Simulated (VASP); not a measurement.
Method: vdW-DF2, VASP's PBE PAW potentials (set 64) (plane waves; VASP 6.6.1).

A VASP calculation is set up with these files.

File POSCAR:
```
NbN
2.2592990
  0.0000000000   0.9999998381   0.9999998381
  0.9999998381   0.0000000000   0.9999998381
  0.9999998381   0.9999998381   0.0000000000
Nb N
1 1
direct
  0.0000000000   0.0000000000   0.0000000000
  0.5000000000   0.5000000000   0.5000000000
```

**KPOINTS**
```
Automatic mesh
0
Gamma
14 14 14
0 0 0
```

INCAR:
```
! general
SYSTEM   = NbN
PREC     = Accurate
ENCUT    = 520   ! plane-wave cut-off (eV)
LREAL    = .FALSE.
LASPH    = .TRUE.   ! aspherical one-centre terms

! electronic loop
EDIFF    = 1E-7
NELM     = 100   ! most electronic steps
ALGO     = Normal   ! blocked Davidson
LMAXMIX  = 4   ! l cut-off of mixed one-centre charges

! smearing
ISMEAR   = 1   ! Methfessel-Paxton
SIGMA    = 0.1

! functional
GGA      = ML
LUSE_VDW = .TRUE.
AGGAC    = 0.0
ZAB_VDW  = -1.8867

! ions
ISIF     = 2   ! forces and stress, cell fixed

! output
LWAVE    = .FALSE.
LCHARG   = .FALSE.
```

POTCAR, in this order: Nb_sv N (PBE.64 set). Program: vasp_std.

The resulting files:

**OSZICAR**
```
       N       E                     dE             d eps       ncg     rms          rms(c)
DAV:   1     0.176087255508E+03    0.17609E+03   -0.10447E+04  2720   0.144E+03
DAV:   2    -0.843738957584E+01   -0.18452E+03   -0.17876E+03  3187   0.497E+02
DAV:   3    -0.186971576958E+02   -0.10260E+02   -0.99418E+01  3767   0.101E+02
DAV:   4    -0.193364613939E+02   -0.63930E+00   -0.63756E+00  4054   0.252E+01
DAV:   5    -0.193610597515E+02   -0.24598E-01   -0.24553E-01  3933   0.378E+00    0.135E+01
DAV:   6    -0.151316613308E+02    0.42294E+01   -0.22952E+01  4070   0.424E+01    0.528E+00
DAV:   7    -0.148489786021E+02    0.28268E+00   -0.18460E+00  4080   0.145E+01    0.259E+00
DAV:   8    -0.148479505883E+02    0.10280E-02   -0.22201E-01  4314   0.523E+00    0.688E-01
DAV:   9    -0.148452738466E+02    0.26767E-02   -0.21030E-02  4169   0.182E+00    0.444E-01
DAV:  10    -0.148462454580E+02   -0.97161E-03   -0.30582E-03  3218   0.709E-01    0.155E-01
DAV:  11    -0.148461417548E+02    0.10370E-03   -0.77567E-04  3986   0.310E-01    0.310E-02
DAV:  12    -0.148461602265E+02   -0.18472E-04   -0.58520E-05  3272   0.773E-02    0.891E-03
DAV:  13    -0.148461606876E+02   -0.46109E-06   -0.72698E-06  4559   0.263E-02    0.265E-03
DAV:  14    -0.148461609090E+02   -0.22136E-06   -0.65284E-07  3030   0.863E-03    0.317E-03
DAV:  15    -0.148461609588E+02   -0.49791E-07   -0.34424E-07  3203   0.596E-03
   1 F= -.14846161E+02 E0= -.14846096E+02  d E =-.195142E-03
```

OUTCAR:
```
------------------------ aborting loop because EDIFF is reached ----------------------------------------
  FORCE on cell =-STRESS in cart. coord.  units (eV):
  Direction    XX          YY          ZZ          XY          YZ          ZX
  --------------------------------------------------------------------------------------
  Total        0.0013072      0.0013072      0.0013072     -0.0000000      0.0000000      0.0000000
  in kB        0.0908005      0.0908005      0.0908005     -0.0000000      0.0000000      0.0000000
  external PRESSURE =       0.0908005 kB  Pullay stress =       0.0000000 kB
  volume of cell :       23.06
      direct lattice vectors                 reciprocal lattice vectors
     0.000000000  2.259298634  2.259298634    -0.221307618  0.221307618  0.221307618
     2.259298634  0.000000000  2.259298634     0.221307618 -0.221307618  0.221307618
     2.259298634  2.259298634  0.000000000     0.221307618  0.221307618 -0.221307618
  FREE ENERGIE OF THE ION-ELECTRON SYSTEM (eV)
  ---------------------------------------------------
  free  energy   TOTEN  =       -14.8461609588 eV

  energy  without entropy=      -14.8459658164  energy(sigma->0) =      -14.84609591
```
(Selected blocks of OUTCAR.)

The compound is NbN in the rock salt structure, the cubic δ form, which competes with hexagonal ones. It was relaxed first, which changed the volume by +9 %. VASP warned that the highest band is occupied, so more bands are needed.
